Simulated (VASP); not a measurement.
# Si4BBr2 (P-3m1) in VASP: single point with PBE

Aim: the single point of Si4BBr2 with PBE.

Everything below comes from runs of VASP 6.6.1. Logs are shortened: lines on timing, memory, paths and dates and some standing lists are left out, and cuts for length are marked.

## 1. The structure

The structure is trigonal, space group P-3m1 (No. 164). Conventional cell: a = 3.676 Å, b = 3.676 Å, c = 13.951 Å, α = 90.00°, β = 90.00°, γ = 120.00°. Si (site symmetry 3m) is surrounded by 1 Br at 2.25 Å and 3 B at 2.30 Å. Around Si (site symmetry 3m) lie 3 Si at 2.22 Å. B (site symmetry -3m) has 6 Si at 2.30 Å as nearest neighbours. Around Br (site symmetry 3m) lie 1 Si at 2.25 Å.

The cell was built by a generator and needn't be a form met in nature.

## 2. Single point, PBE

Contents of INCAR:

```
PREC     = Accurate       # precision mode
ENCUT    = 520            # plane-wave cutoff, eV
EDIFF    = 1E-7           # SCF threshold, eV
ISMEAR   = 0              # smearing method
SIGMA    = 0.1            # smearing width, eV
LREAL    = F              # projectors in reciprocal space
LASPH    = T              # aspherical terms in the spheres
NELM     = 100            # most SCF steps
ALGO     = Fast           # electronic algorithm
ISIF     = 2              # what is computed and relaxed
LWAVE    = F              # write WAVECAR
LCHARG   = F              # write CHGCAR
GGA      = PE             # functional
NBANDS   = 26             # bands
```

Contents of KPOINTS:

```
Automatic mesh
0
Gamma
  12 12 4
```

Contents of POSCAR:

```
Si4BBr2
1.0
    3.6762355088      0.0000000000      0.0000000000
   -1.8381177544      3.1837133409      0.0000000000
    0.0000000000      0.0000000000     13.9510105075
Si B Br
4 1 2
Direct
    0.3333333333      0.6666666667      0.5628553438
    0.6666666667      0.3333333333      0.4371446562
    0.3333333333      0.6666666667      0.0239077046
    0.6666666667      0.3333333333      0.9760922954
    0.0000000000      0.0000000000      0.5000000000
    0.6666666667      0.3333333333      0.2760600769
    0.3333333333      0.6666666667      0.7239399231
```

Potentials or basis: VASP PAW PBE potentials, release 64 (Si, B, Br).

Started as:

```bash
$ cat potpaw_PBE.64/Si/POTCAR potpaw_PBE.64/B/POTCAR potpaw_PBE.64/Br/POTCAR > POTCAR
$ mpirun -np 1 vasp_std > vasp.out
```

OUTCAR:

```text
PREC = Accurate
   ENCUT = 520
   EDIFF = 1E-7
   ISMEAR = 0
   LREAL = F
   LASPH = T
   NELM = 100
   ISIF = 2
   GGA = PE

 ion  position               nearest neighbor table
   1  0.333  0.667  0.563-   7 2.25   5 2.30   5 2.30   5 2.30   2 2.75   2 2.75   2 2.75
   2  0.667  0.333  0.437-   6 2.25   5 2.30   5 2.30   5 2.30   1 2.75   1 2.75   1 2.75
   3  0.333  0.667  0.024-   4 2.22   4 2.22   4 2.22
   4  0.667  0.333  0.976-   3 2.22   3 2.22   3 2.22
   5  0.000  0.000  0.500-   1 2.30   2 2.30   1 2.30   2 2.30   2 2.30   1 2.30
   6  0.667  0.333  0.276-   2 2.25
   7  0.333  0.667  0.724-   1 2.25

  LATTYP: Found a hexagonal cell.
 ALAT       =     3.6762355088
 C/A-ratio  =     3.7949175112

  Lattice vectors:

 A1 = (   3.6762355088,   0.0000000000,   0.0000000000)
 A2 = (  -1.8381177544,   3.1837133409,   0.0000000000)
 A3 = (   0.0000000000,   0.0000000000,  13.9510105075)

Analysis of symmetry for initial positions (statically):
=====================================================================
 Subroutine PRICEL returns:
 Original cell was already a primitive cell.

 Routine SETGRP: Setting up the symmetry group for a
 hexagonal supercell.

 Subroutine GETGRP returns: Found 12 space group operations
 (whereof 12 operations were pure point group operations)
 out of a pool of 24 trial point group operations.

The static configuration has the point symmetry D_3d.

Analysis of symmetry for dynamics (positions and initial velocities):
=====================================================================
 Subroutine PRICEL returns:
 Original cell was already a primitive cell.

 Routine SETGRP: Setting up the symmetry group for a
 hexagonal supercell.

 Subroutine GETGRP returns: Found 12 space group operations
 (whereof 12 operations were pure point group operations)
 out of a pool of 24 trial point group operations.

The dynamic configuration has the point symmetry D_3d.

 Subroutine INISYM returns: Found 12 space group operations
 (whereof 12 operations are pure point group operations),
 and found     1 'primitive' translations

----------------------------------------------------------------------------------------

                                     Primitive cell

  volume of cell :     163.2837

  direct lattice vectors                    reciprocal lattice vectors
     3.676235509  0.000000000  0.000000000     0.272017393  0.157049315  0.000000000
    -1.838117754  3.183713341  0.000000000     0.000000000  0.314098630  0.000000000
     0.000000000  0.000000000 13.951010507     0.000000000  0.000000000  0.071679396

  length of vectors
     3.676235509  3.676235509 13.951010507     0.314098630  0.314098630  0.071679396

  position of ions in fractional coordinates (direct lattice)
     0.333333333  0.666666667  0.562855344
     0.666666667  0.333333333  0.437144656
     0.333333333  0.666666667  0.023907705
     0.666666667  0.333333333  0.976092295
     0.000000000  0.000000000  0.500000000
     0.666666667  0.333333333  0.276060077
     0.333333333  0.666666667  0.723939923

  ion indices of the primitive-cell ions
   primitive index   ion index
                 1           1
                 2           2
                 3           3
                 4           4
                 5           5
                 6           6
                 7           7

----------------------------------------------------------------------------------------

 KPOINTS: Automatic mesh

Automatic generation of k-mesh.
 Grid dimensions read from file:
 generate k-points for:   12   12    4

 Generating k-lattice:

  Cartesian coordinates                     Fractional coordinates (reciprocal lattice)
     0.022668116  0.013087443  0.000000000     0.083333333 -0.000000000  0.000000000
     0.000000000  0.026174886  0.000000000     0.000000000  0.083333333  0.000000000
     0.000000000  0.000000000  0.017919849     0.000000000  0.000000000  0.250000000

  Length of vectors
     0.026174886  0.026174886  0.017919849

  Shift w.r.t. Gamma in fractional coordinates (k-lattice)
     0.000000000  0.000000000  0.000000000

 Subroutine IBZKPT returns following result:
 ===========================================

 Found     69 irreducible k-points:

 Following reciprocal coordinates:
            Coordinates               Weight
  0.000000  0.000000  0.000000      1.000000
  0.083333  0.000000  0.000000      6.000000
  0.166667 -0.000000  0.000000      6.000000
  0.250000  0.000000  0.000000      6.000000
  0.333333  0.000000  0.000000      6.000000
  0.416667  0.000000  0.000000      6.000000
[... 16 lines left out ...]
  0.166667 -0.000000  0.250000      6.000000
  0.000000  0.166667  0.250000      6.000000
 [... further k-points ...]
   k-points           NKPTS =     69   k-points in BZ     NKDIM =     69   number of bands    NBANDS=     26
   number of dos      NEDOS =    301   number of ions     NIONS =      7
   total plane-waves  NPLWV =  84672
   dimension x,y,z NGX =    28 NGY =   28 NGZ =  108
   dimension x,y,z NGXF=    56 NGYF=   56 NGZF=  216
   ions per type =               4   1   2
   NGX,Y,Z   is equivalent  to a cutoff of  12.66, 12.66, 12.87 a.u.
   NGXF,Y,Z  is equivalent  to a cutoff of  25.32, 25.32, 25.74 a.u.
 SYSTEM =  unknown system
   PREC   = accura    normal or accurate (medium, high low for compatibility)
   ISTART =      0    job   : 0-new  1-cont  2-samecut
   ICHARG =      2    charge: 1-file 2-atom 10-const
   ISPIN  =      1    spin polarized calculation?
   LNONCOLLINEAR =      F non collinear calculations
   LSORBIT =      F    spin-orbit coupling
   LASPH  =      T    aspherical Exc in radial PAW
   ENCUT  =  520.0 eV  38.22 Ry    6.18 a.u.   6.84  6.84 25.94*2*pi/ulx,y,z
   NELM   =    100;   NELMIN=  2; NELMDL= -5     # of ELM steps
   EDIFF  = 0.1E-06   stopping-criterion for ELM
   LREAL  =      F    real-space projection
   EDIFFG = 0.1E-05   stopping-criterion for IOM
   NSW    =      0    number of steps for IOM
   IBRION =     -1    ionic relax: 0-MD 1-quasi-New 2-CG
   NFREE  =      0    steps in history (QN), initial steepest desc. (CG)
   ISIF   =      2    stress and relaxation
   ISYM   =      2    0-nonsym 1-usesym 2-fastsym
   POTIM  = 0.5000    time-step for ionic-motion
   TEBEG  =    0.0;   TEEND  =   0.0 temperature during run
   PSTRESS=    0.0 pullay stress
   NELECT =      33.0000    total number of electrons
   NUPDOWN=      -1.0000    fix difference up-down
   EMIN   =  10.00;   EMAX   =-10.00  energy-range for DOS
   EFERMI =   0.00;   METHOD = LEGACY
   ISMEAR =     0;   SIGMA  =   0.10  broadening in eV -4-tet -1-fermi 0-gaus
   EFERMI_NEDOS =   21; number of points for ismear=-14 and -15
   IALGO  =     68    algorithm
   IMIX   =      4    mixing-type and parameters
     AMIX     =   0.40;   BMIX     =  1.00
     AMIX_MAG =   1.60;   BMIX_MAG =  1.00
  volume/ion in A,a.u.               =      23.33       157.41
  Fermi-wavevector in a.u.,A,eV,Ry     =   0.960724  1.815505 12.558041  0.922990
  Thomas-Fermi vector in A             =   2.090033
   LORBIT       =      0    0 simple, 1 ext, 2 COOP (PROOUT), +10 PAW based schemes
   GGA     = PE    functional components
   LHFCALC =     F    Hartree Fock is set to
   AEXX    =    0.0000 exact exchange contribution
   IVDW    =     0    specifies the selected vdW correction
   LEPSILON=     F    determine dielectric tensor
   LRPA    =     F    only Hartree local field effects (RPA)
 non-spin polarized calculation
 RMM-DIIS sequential band-by-band and
 Gauss-broadening in eV      SIGMA  =   0.10
  energy-cutoff  :      520.00
  volume of cell :      163.28
 maximum number of plane-waves:      4422
   NGX = 13   NGY = 13   NGZ = 51

 number of electron      32.9999998 magnetization

 Free energy of the ion-electron system (eV)
  ---------------------------------------------------
  ext. energy  EPLUGINS =         0.00000000
  ---------------------------------------------------
  free energy    TOTEN  =       -29.87655935 eV

  energy without entropy =      -29.87079782  energy(sigma->0) =      -29.87367858

 E-fermi :   3.4077     XC(G=0):  -8.6559

 val. band max:        3.4074922632   @ k =   0.3333   0.3333   0.2500
 cond. band min:       3.4120748428   @ k =  -0.1667   0.5000   0.2500
 fundamental gap:      0.0045825796
 Fermi energy:         3.4077433834

 k-point     1 :       0.0000    0.0000    0.0000
  band No.  band energies     occupation
      1     -12.4206      2.00000
      2     -12.3485      2.00000
      3      -9.0817      2.00000
      4      -7.6913      2.00000
      5      -4.3081      2.00000
      6      -2.0732      2.00000
[... 18 lines left out ...]
     25       7.7622      0.00000
     26       8.9060      0.00000

 k-point     2 :       0.0833    0.0000    0.0000
  band No.  band energies     occupation
      1     -12.3898      2.00000
      2     -12.3208      2.00000
      3      -8.9963      2.00000
      4      -7.6002      2.00000
      5      -4.2515      2.00000
      6      -2.0519      2.00000
[... 18 lines left out ...]
     25       7.8698      0.00000
     26       8.3801      0.00000

 k-point     3 :       0.1667   -0.0000    0.0000
  band No.  band energies     occupation
      1     -12.3039      2.00000
      2     -12.2437      2.00000
      3      -8.7401      2.00000
      4      -7.3284      2.00000
      5      -4.0957      2.00000
      6      -2.0125      2.00000
[... 572 lines left out ...]
 k-point    23 :       0.1667   -0.0000    0.2500
  band No.  band energies     occupation
      1     -12.3037      2.00000
      2     -12.2439      2.00000
      3      -8.7396      2.00000
      4      -7.3298      2.00000
      5      -4.0846      2.00000
      6      -2.0608      2.00000
[... 18 lines left out ...]
     25       8.5095      0.00000
     26       9.0705      0.00000

 k-point    24 :       0.0000    0.1667    0.2500
  band No.  band energies     occupation
      1     -12.3037      2.00000
      2     -12.2439      2.00000
      3      -8.7396      2.00000
      4      -7.3298      2.00000
      5      -4.0851      2.00000
      6      -2.0581      2.00000
[... 18 lines left out ...]
     25       8.4928      0.00000
     26       9.1510      0.00000

 [... further k-points ...]

------------------------ aborting loop because EDIFF is reached ----------------------------------------

  FORCE on cell =-STRESS in cart. coord.  units (eV):
  Direction    XX          YY          ZZ          XY          YZ          ZX
  --------------------------------------------------------------------------------------
  -------------------------------------------------------------------------------------
  Total       -0.0052759     -0.0052759     -0.0138652      0.0000000      0.0000000      0.0000000
  in kB       -0.0517683     -0.0517683     -0.1360483      0.0000000      0.0000000      0.0000000
  external PRESSURE =      -0.0798616 kB  Pullay stress =       0.0000000 kB

 VOLUME and BASIS-vectors are now :
 -----------------------------------------------------------------------------
  energy-cutoff  :      520.00
  volume of cell :      163.28
      direct lattice vectors                 reciprocal lattice vectors
     3.676235509  0.000000000  0.000000000     0.272017393  0.157049315  0.000000000
    -1.838117754  3.183713341  0.000000000     0.000000000  0.314098630  0.000000000
     0.000000000  0.000000000 13.951010507     0.000000000  0.000000000  0.071679396

 POSITION                                       TOTAL-FORCE (eV/Angst)
 -----------------------------------------------------------------------------------
     -0.00000      2.12248      7.85240         0.000000     -0.000000     -0.006402
      1.83812      1.06124      6.09861        -0.000000      0.000000      0.006402
     -0.00000      2.12248      0.33354         0.000000      0.000000     -0.016312
      1.83812      1.06124     13.61747        -0.000000     -0.000000      0.016312
      0.00000      0.00000      6.97551        -0.000000      0.000000      0.000000
      1.83812      1.06124      3.85132         0.000000     -0.000000     -0.000057
     -0.00000      2.12248     10.09969        -0.000000      0.000000      0.000057
 -----------------------------------------------------------------------------------
    total drift:                               -0.000000      0.000000      0.000000

  FREE ENERGIE OF THE ION-ELECTRON SYSTEM (eV)
  ---------------------------------------------------
  free  energy   TOTEN  =       -29.8765593474 eV

  energy  without entropy=      -29.8707978217  energy(sigma->0) =      -29.87367858
```

It took 7.7 min on 1 thread of Intel Xeon Platinum 8259CL at 2.50GHz (Skylake/Cascade Lake), shared host; peak memory 0.44 GiB.

Results:

```yaml
Free_energy: -29.8766 eV
Pressure: 0.0 GPa
Largest_force: 0.016 eV/Å
Band_gap_on_the_k_mesh: none (metal or under the smearing width)
```

Forces on the atoms (eV/Å):
```
Si   0.000  0.000 -0.006
Si   0.000  0.000  0.006
Si   0.000  0.000 -0.016
Si   0.000  0.000  0.016
B    0.000  0.000  0.000
Br   0.000  0.000  0.000
Br   0.000  0.000  0.000
```

Levels at points of the mesh, in eV from the Fermi level:
```tsv
k point	band 15	band 16	band 17	band 18	band 19	band 20
(0.00, 0.00, 0.00)	-0.26	-0.26	0.67	0.67	1.93	2.37
(0.50, 0.00, 0.00)	-1.83	-1.50	-0.85	0.56	0.67	1.93
(0.00, 0.00, 0.50)	-0.26	-0.26	0.67	0.67	2.29	2.64
(0.50, 0.00, 0.50)	-1.89	-1.42	-0.83	0.33	0.89	1.93
```

Caveat: this functional lacks dispersion, which binds the layers, so the pressure and a relaxed spacing across them are unreliable; an odd number of electrons without spin polarisation forces a metal; a magnetic or distorted state may lie lower.
